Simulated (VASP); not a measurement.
All values below come from PBEsol GGA with spin-orbit coupling, VASP's PBE PAW potentials (set 64) (plane waves; VASP 6.6.1).

VASP ran on this input.

### KPOINTS_OPT
```
k-points along high-symmetry lines
7
Line-mode
Reciprocal
  0.000000   0.000000   0.000000 ! GAMMA
  0.500000   0.500000   0.500000 ! T

  0.500000   0.500000   0.500000 ! T
  0.812477   0.187523   0.500000 ! H_2

  0.500000  -0.187523   0.187523 ! H_0
  0.500000   0.000000   0.000000 ! L

  0.500000   0.000000   0.000000 ! L
  0.000000   0.000000   0.000000 ! GAMMA

  0.000000   0.000000   0.000000 ! GAMMA
  0.343761  -0.343761   0.000000 ! S_0

  0.656239   0.000000   0.343761 ! S_2
  0.500000   0.000000   0.500000 ! F

  0.500000   0.000000   0.500000 ! F
  0.000000   0.000000   0.000000 ! GAMMA
```

KPOINTS:
```
Automatic mesh
0
Gamma
5 5 5
0 0 0
```

**INCAR**
```
# general
SYSTEM    =TePb2Se
PREC      =Accurate
ENCUT     =400
LREAL     =F   # projection in real space or not
LASPH     =T   # aspherical one-centre terms

# electronic loop
EDIFF     =1E-6   # SCF stop (eV)
NELM      =100   # most electronic steps
ALGO      =Normal   # blocked Davidson
LMAXMIX   =4

# smearing
ISMEAR    =0   # Gaussian
SIGMA     =0.05   # width (eV)

# functional
GGA       =PS   # PBEsol
GGA_COMPAT=F

# spin
MAGMOM    =0 0 0 0 0 0 0 0 0 0 0 0
LSORBIT   =T

# output
LWAVE     =F
LCHARG    =F
```

POSCAR:
```
TePb2Se
1
    2.2163176231     1.2795917778     7.2313391523
   -2.2163176231     1.2795917778     7.2313391523
    0.0000000000    -2.5591835556     7.2313391523
Te Pb Se
1 2 1
Direct
  0.5000000000   0.5000000000   0.5000000000
  0.7446750425   0.7446750425   0.7446750425
  0.2553249575   0.2553249575   0.2553249575
  0.0000000000   1.0000000000   0.0000000000
```

POTCAR, in this order: Te Pb_d Se (PBE.64 set). Program: vasp_ncl.

What VASP printed:

### OSZICAR
```
       N       E                     dE             d eps       ncg     rms          rms(c)
DAV:   1     0.398661846505E+03    0.39866E+03   -0.15484E+04  1824   0.142E+03
DAV:   2     0.304605802134E+02   -0.36820E+03   -0.35661E+03  1904   0.417E+02
DAV:   3    -0.157679834390E+02   -0.46229E+02   -0.44543E+02  2320   0.178E+02
DAV:   4    -0.183148417226E+02   -0.25469E+01   -0.25136E+01  2272   0.460E+01
DAV:   5    -0.184237809686E+02   -0.10894E+00   -0.10881E+00  2536   0.866E+00    0.492E+00
DAV:   6    -0.181128383945E+02    0.31094E+00   -0.62725E-01  2640   0.649E+00    0.315E+00
DAV:   7    -0.181145405751E+02   -0.17022E-02   -0.23605E-01  2640   0.236E+00    0.166E+00
DAV:   8    -0.181142152003E+02    0.32537E-03   -0.10285E-02  2496   0.900E-01    0.679E-01
DAV:   9    -0.181144274099E+02   -0.21221E-03   -0.47344E-03  2384   0.585E-01    0.138E-01
DAV:  10    -0.181143603785E+02    0.67031E-04   -0.65099E-04  2464   0.226E-01    0.652E-02
DAV:  11    -0.181144093425E+02   -0.48964E-04   -0.20764E-04  2168   0.718E-02    0.332E-02
DAV:  12    -0.181144153425E+02   -0.60000E-05   -0.13163E-05  2232   0.293E-02    0.165E-02
DAV:  13    -0.181144179377E+02   -0.25952E-05   -0.54220E-06  1856   0.147E-02    0.829E-03
DAV:  14    -0.181144184847E+02   -0.54701E-06   -0.11068E-06  1552   0.971E-03
   1 F= -.18114418E+02 E0= -.18114273E+02  d E =-.290638E-03  mag=     0.0000    -0.0000    -0.0000
       N       E                     dE             ncg
       N       E                     dE             ncg
       N       E                     dE             ncg
```

### OUTCAR
```
------------------------ aborting loop because EDIFF is reached ----------------------------------------
  FORCE on cell =-STRESS in cart. coord.  units (eV):
  Direction    XX          YY          ZZ          XY          YZ          ZX
  --------------------------------------------------------------------------------------
  Total       -0.1337452     -0.1337452     -0.1658406      0.0000000      0.0000000      0.0000000
  in kB       -1.7414672     -1.7414677     -2.1593742      0.0000000      0.0000000      0.0000000
  external PRESSURE =      -1.8807697 kB  Pullay stress =       0.0000000 kB
  volume of cell :      123.05
      direct lattice vectors                 reciprocal lattice vectors
     2.216317623  1.279591778  7.231339152     0.225599433  0.130249873  0.046095658
    -2.216317623  1.279591778  7.231339152    -0.225599433  0.130249873  0.046095658
     0.000000000 -2.559183556  7.231339152     0.000000000 -0.260499746  0.046095658
 POSITION                                       TOTAL-FORCE (eV/Angst)
 -----------------------------------------------------------------------------------
      0.00000      0.00000     10.84701         0.000000      0.000000     -0.000000
      0.00000      0.00000     16.15499        -0.000000      0.000000     -0.015512
      0.00000      0.00000      5.53902        -0.000000     -0.000000      0.015512
      0.00000      0.00000      0.00000        -0.000000      0.000000      0.000000
 -----------------------------------------------------------------------------------
    total drift:                                0.000000      0.000000      0.000000
  FREE ENERGIE OF THE ION-ELECTRON SYSTEM (eV)
  ---------------------------------------------------
  free  energy   TOTEN  =       -18.1144184847 eV

  energy  without entropy=      -18.1141278471  energy(sigma->0) =      -18.11427317

 Ion:    1  E_soc:     -0.2118981

 Ion:    2  E_soc:     -0.8813989

 Ion:    3  E_soc:     -0.8813989

 Ion:    4  E_soc:     -0.0468861
```
(Selected blocks of OUTCAR.)

The structure comes from a computed database's TePb2Se entry (R-3m); how it stands against other phases isn't given here. It was relaxed first.
